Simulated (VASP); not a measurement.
VASP runs on CdSe (space group F-43m) share one base input (PBE GGA, plane waves, VASP's PBE PAW potentials (set 64)) and change the settings named in each case.

### POSCAR
```
CdSe
4.3020720
  0.0000000000   0.7071067151   0.7071067151
  0.7071067151   0.0000000000   0.7071067151
  0.7071067151   0.7071067151   0.0000000000
Cd Se
1 1
Cart
  0.0000000000   0.0000000000   0.0000000000
  1.0606600726   1.0606600726   1.0606600726
```

INCAR:
```
! general
SYSTEM =CdSe
PREC   =Accurate
ENCUT  =300
LREAL  =.FALSE.   ! projection in real space or not
LASPH  =.TRUE.

! electronic loop
EDIFF  =1E-6
NELM   =100   ! most electronic steps
ALGO   =Normal   ! blocked Davidson
LMAXMIX=4   ! l cut-off of mixed one-centre charges

! smearing
ISMEAR =0
SIGMA  =0.01

! functional
GGA    =PE   ! PBE

! ions
ISIF   =2   ! forces and stress, cell fixed

! output
LWAVE  =.FALSE.
LCHARG =.FALSE.
```

File KPOINTS:
```
Automatic mesh
0
Gamma
6 6 6
0 0 0
```

POTCAR, in this order: Cd Se (PBE.64 set). Program: vasp_std.

```json
[
 {"change": "base run", "E(σ→0) (eV/atom)": "-2.7298", "pressure (GPa)": "3.11"},
 {"change": "GGA = PS", "E(σ→0) (eV/atom)": "-3.0854", "pressure (GPa)": "0.27"},
 {"change": "GGA_COMPAT = .FALSE., LNONCOLLINEAR = .TRUE., LSORBIT = .TRUE., MAGMOM = 0.0 0.0 0.0 0.0 0.0 0.0, program vasp_ncl", "E(σ→0) (eV/atom)": "-2.7538", "pressure (GPa)": "___"},
 {"change": "KPOINTS 5×5×5 Γ-centred mesh", "E(σ→0) (eV/atom)": "-2.7251", "pressure (GPa)": "3.15"}
]
```

**Question.** What belongs in the gaps?

**Answer.** 
- GGA_COMPAT = .FALSE., LNONCOLLINEAR = .TRUE., LSORBIT = .TRUE., MAGMOM = 0.0 0.0 0.0 0.0 0.0 0.0, program vasp_ncl, pressure (GPa): 3.06

Energies of different potentials or functionals have different zeros.  At 300 eV the pressure can carry a Pulay error.

Left out are runs that ran out of time, are held back, or changed the cell or the kind of run, fixed moments of cells without a moment, rows past the twelfth, gaps on odd meshes, pressures of charged cells and columns that move by less than the noise.

The structure comes from a computed database's CdSe entry; how it stands against other phases isn't given here. The cell was not relaxed at this level, its lattice was scaled by up to 2.5 %.
